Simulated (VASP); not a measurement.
VSi63C64 (a cell with a defect): relaxation of the atoms with PBE

Crystal: VSi63C64 (a cell with a defect).

```
CELL_PARAMETERS angstrom
12.37600 0.00000 0.00000
-6.18800 10.71793 0.00000
0.00000 0.00000 10.13000
ATOMIC_POSITIONS crystal
Si 0.00000 0.00000 0.00000
Si 0.00000 0.00000 0.50000
Si 0.16667 0.08333 0.75000
Si 0.00000 0.25000 0.00000
Si 0.08333 0.41667 0.25000
Si 0.00000 0.25000 0.50000
Si 0.16667 0.33333 0.75000
Si 0.00000 0.50000 0.00000
Si 0.08333 0.66667 0.25000
Si 0.00000 0.50000 0.50000
Si 0.16667 0.58333 0.75000
Si 0.00000 0.75000 0.00000
Si 0.08333 0.91667 0.25000
Si 0.00000 0.75000 0.50000
Si 0.16667 0.83333 0.75000
Si 0.25000 0.00000 0.00000
Si 0.33333 0.16667 0.25000
Si 0.25000 0.00000 0.50000
Si 0.41667 0.08333 0.75000
Si 0.25000 0.25000 0.00000
Si 0.33333 0.41667 0.25000
Si 0.25000 0.25000 0.50000
Si 0.41667 0.33333 0.75000
Si 0.25000 0.50000 0.00000
Si 0.33333 0.66667 0.25000
Si 0.25000 0.50000 0.50000
Si 0.41667 0.58333 0.75000
Si 0.25000 0.75000 0.00000
Si 0.33333 0.91667 0.25000
Si 0.25000 0.75000 0.50000
Si 0.41667 0.83333 0.75000
Si 0.50000 0.00000 0.00000
Si 0.58333 0.16667 0.25000
Si 0.50000 0.00000 0.50000
Si 0.66667 0.08333 0.75000
Si 0.50000 0.25000 0.00000
Si 0.58333 0.41667 0.25000
Si 0.50000 0.25000 0.50000
Si 0.66667 0.33333 0.75000
Si 0.50000 0.50000 0.00000
Si 0.58333 0.66667 0.25000
Si 0.50000 0.50000 0.50000
Si 0.66667 0.58333 0.75000
Si 0.50000 0.75000 0.00000
Si 0.58333 0.91667 0.25000
Si 0.50000 0.75000 0.50000
Si 0.66667 0.83333 0.75000
Si 0.75000 0.00000 0.00000
Si 0.83333 0.16667 0.25000
Si 0.75000 0.00000 0.50000
Si 0.91667 0.08333 0.75000
Si 0.75000 0.25000 0.00000
Si 0.83333 0.41667 0.25000
Si 0.75000 0.25000 0.50000
Si 0.91667 0.33333 0.75000
Si 0.75000 0.50000 0.00000
Si 0.83333 0.66667 0.25000
Si 0.75000 0.50000 0.50000
Si 0.91667 0.58333 0.75000
Si 0.75000 0.75000 0.00000
Si 0.83333 0.91667 0.25000
Si 0.75000 0.75000 0.50000
Si 0.91667 0.83333 0.75000
V 0.08333 0.16667 0.25000
C 0.00000 0.00000 0.18750
C 0.08333 0.16667 0.43750
C 0.00000 0.00000 0.68750
C 0.16667 0.08333 0.93750
C 0.00000 0.25000 0.18750
C 0.08333 0.41667 0.43750
C 0.00000 0.25000 0.68750
C 0.16667 0.33333 0.93750
C 0.00000 0.50000 0.18750
C 0.08333 0.66667 0.43750
C 0.00000 0.50000 0.68750
C 0.16667 0.58333 0.93750
C 0.00000 0.75000 0.18750
C 0.08333 0.91667 0.43750
C 0.00000 0.75000 0.68750
C 0.16667 0.83333 0.93750
C 0.25000 0.00000 0.18750
C 0.33333 0.16667 0.43750
C 0.25000 0.00000 0.68750
C 0.41667 0.08333 0.93750
C 0.25000 0.25000 0.18750
C 0.33333 0.41667 0.43750
C 0.25000 0.25000 0.68750
C 0.41667 0.33333 0.93750
C 0.25000 0.50000 0.18750
C 0.33333 0.66667 0.43750
C 0.25000 0.50000 0.68750
C 0.41667 0.58333 0.93750
C 0.25000 0.75000 0.18750
C 0.33333 0.91667 0.43750
C 0.25000 0.75000 0.68750
C 0.41667 0.83333 0.93750
C 0.50000 0.00000 0.18750
C 0.58333 0.16667 0.43750
C 0.50000 0.00000 0.68750
C 0.66667 0.08333 0.93750
C 0.50000 0.25000 0.18750
C 0.58333 0.41667 0.43750
C 0.50000 0.25000 0.68750
C 0.66667 0.33333 0.93750
C 0.50000 0.50000 0.18750
C 0.58333 0.66667 0.43750
C 0.50000 0.50000 0.68750
C 0.66667 0.58333 0.93750
C 0.50000 0.75000 0.18750
C 0.58333 0.91667 0.43750
C 0.50000 0.75000 0.68750
C 0.66667 0.83333 0.93750
C 0.75000 0.00000 0.18750
C 0.83333 0.16667 0.43750
C 0.75000 0.00000 0.68750
C 0.91667 0.08333 0.93750
C 0.75000 0.25000 0.18750
C 0.83333 0.41667 0.43750
C 0.75000 0.25000 0.68750
C 0.91667 0.33333 0.93750
C 0.75000 0.50000 0.18750
C 0.83333 0.66667 0.43750
C 0.75000 0.50000 0.68750
C 0.91667 0.58333 0.93750
C 0.75000 0.75000 0.18750
C 0.83333 0.91667 0.43750
C 0.75000 0.75000 0.68750
C 0.91667 0.83333 0.93750
```

The cell was built by a generator and needn't be a form met in nature.

```
Program                : VASP 6.6.1
Task                   : relaxation of the atoms
Functional             : PBE
Potentials or basis    : VASP PAW PBE potentials, release 64 (Si, V_sv, C)
Cutoff                 : 420 eV
k mesh                 : 1 × 1 × 1
Occupations            : gaussian, width 0.01 eV
Spin                   : collinear spin, ferromagnetic start
Fixed moment           : 1 μB
Pname                  : vanadium on silicon site h
Further INCAR settings : LREAL = Auto; ALGO = Fast; EDIFF = 1e-05; ISYM = 0; IBRION = 2; EDIFFG = -0.01; NSW = 40
```

```
Energy gained by relaxing                             : 2.2 meV/atom
Ionic steps                                           : 12
Largest force after relaxing                          : 0.010 eV/Å
Net moment                                            : 1.00 μB per cell
Site moments                                          : Si +0.01, +0.00, -0.00; V +0.85; C -0.02, -0.01, +0.00, -0.00 μB
Valence electrons inside the program's atomic spheres : Si 1.67, 1.66; V 11.80; C 2.54, 2.55
```

Forces in eV/Å, atoms in the order of the input:
```
Si   0.000  0.004 -0.004
Si   0.000  0.005 -0.005
Si   0.002  0.000  0.000
Si   0.006 -0.006  0.000
Si   0.002  0.001  0.000
Si   0.001  0.005  0.000
Si   0.000  0.002  0.003
Si   0.002 -0.002  0.000
Si   0.001  0.001 -0.003
Si  -0.001  0.003 -0.002
Si   0.002  0.000  0.002
Si  -0.001  0.001 -0.003
Si   0.002  0.002 -0.005
Si   0.000  0.006 -0.005
Si   0.002  0.001  0.000
Si   0.001 -0.002 -0.002
Si   0.000 -0.003 -0.001
Si   0.002  0.001  0.002
Si   0.000 -0.003  0.002
Si  -0.006 -0.006  0.000
Si  -0.002  0.001 -0.001
Si  -0.001  0.005  0.001
Si  -0.005 -0.003  0.002
Si   0.000 -0.003 -0.001
Si   0.000 -0.003 -0.001
Si   0.000  0.002  0.004
Si  -0.002  0.000  0.002
Si  -0.001 -0.004 -0.001
Si   0.001 -0.004 -0.001
Si  -0.001  0.001 -0.001
Si   0.000 -0.001  0.003
Si   0.000 -0.001  0.002
Si   0.000 -0.004  0.002
Si   0.000  0.001  0.000
Si   0.000 -0.003  0.002
Si  -0.002 -0.002  0.002
Si   0.004  0.001 -0.003
Si   0.000  0.003  0.001
Si   0.000 -0.004  0.004
Si  -0.002 -0.002  0.000
Si  -0.001  0.001 -0.003
Si   0.001  0.003 -0.002
Si  -0.003  0.002 -0.001
Si   0.001 -0.004 -0.001
Si  -0.001 -0.004 -0.001
Si   0.001  0.001 -0.001
Si  -0.002  0.001  0.000
Si  -0.001 -0.002 -0.002
Si   0.000 -0.003 -0.001
Si  -0.002  0.001  0.002
Si  -0.002  0.000  0.000
Si   0.002 -0.002  0.002
Si  -0.004  0.001 -0.003
Si   0.000  0.003  0.001
Si   0.005 -0.003  0.002
Si   0.000  0.001  0.002
Si   0.000 -0.002 -0.007
Si   0.000  0.003 -0.005
Si   0.003  0.002 -0.001
Si   0.001  0.001 -0.003
Si  -0.002  0.002 -0.005
Si   0.000  0.006 -0.005
Si   0.000  0.007 -0.004
V    0.000 -0.004 -0.004
C    0.000 -0.002  0.000
C    0.000  0.006 -0.001
C    0.000  0.002 -0.001
C    0.001 -0.003 -0.002
C   -0.003 -0.002  0.006
C   -0.001  0.001 -0.003
C    0.000  0.000  0.003
C    0.000 -0.004  0.002
C    0.003 -0.004  0.004
C   -0.002  0.002 -0.005
C   -0.001 -0.006  0.001
C   -0.001 -0.003  0.002
C    0.000  0.004  0.001
C   -0.001  0.007 -0.006
C   -0.007  0.005 -0.003
C    0.000 -0.002  0.000
C   -0.001  0.001  0.006
C   -0.001  0.003 -0.002
C   -0.002  0.002  0.000
C    0.002  0.000  0.001
C    0.003 -0.002  0.006
C    0.001  0.001 -0.003
C    0.000  0.000  0.003
C   -0.003 -0.004  0.000
C    0.000 -0.006  0.008
C    0.000 -0.003  0.002
C    0.000 -0.003  0.001
C    0.001 -0.003  0.002
C   -0.003 -0.005  0.003
C   -0.003  0.004  0.001
C    0.001  0.000  0.003
C    0.000 -0.001 -0.003
C    0.000  0.002  0.004
C    0.000  0.002  0.000
C    0.000 -0.003  0.004
C   -0.002  0.000  0.001
C   -0.004 -0.004  0.007
C   -0.002  0.001  0.003
C   -0.006  0.003  0.003
C    0.000 -0.004  0.002
C   -0.003 -0.004  0.004
C    0.002  0.002 -0.005
C    0.001 -0.006  0.001
C   -0.003  0.000 -0.003
C    0.003 -0.005  0.003
C    0.004  0.004  0.001
C   -0.001  0.000  0.003
C    0.000 -0.002  0.000
C    0.001  0.001  0.006
C    0.001  0.003 -0.002
C    0.002  0.002  0.000
C   -0.001 -0.003 -0.002
C    0.004 -0.004  0.007
C    0.002  0.001  0.003
C    0.006  0.003  0.003
C    0.003 -0.004  0.000
C    0.000  0.001  0.002
C    0.000  0.008 -0.001
C    0.000  0.001 -0.003
C    0.003  0.000 -0.003
C    0.000  0.004  0.001
C    0.001  0.007 -0.006
C    0.007  0.005 -0.003
C    0.000  0.003 -0.007
```

Step by step:
```
step  energy change (eV)  largest force (eV/Å)  pressure (GPa)
   1              0.0000                1.6999            0.14
   2             -0.2319                0.4076            0.10
   3             -0.2518                0.3228            0.09
   4             -0.2725                0.1244            0.09
   5             -0.2738                0.1233            0.08
   6             -0.2796                0.0631            0.09
   7             -0.2796                0.0633            0.08
   8             -0.2812                0.0291            0.08
   9             -0.2812                0.0293            0.08
  10             -0.2818                0.0135            0.08
  11             -0.2818                0.0141            0.08
  12             -0.2820                0.0100            0.09
```

It took 19 min on 8 MPI ranks on Intel(R) Xeon(R) 6975P-C (Granite Rapids), on a shared host, peak memory 0.36 GiB a rank.

Caveat: the cutoff is under 1.25 times the usual one of these potentials, so pressure, stress and relaxed cells hold a basis-set (Pulay) error; the total moment is fixed, so each spin has its own Fermi level.
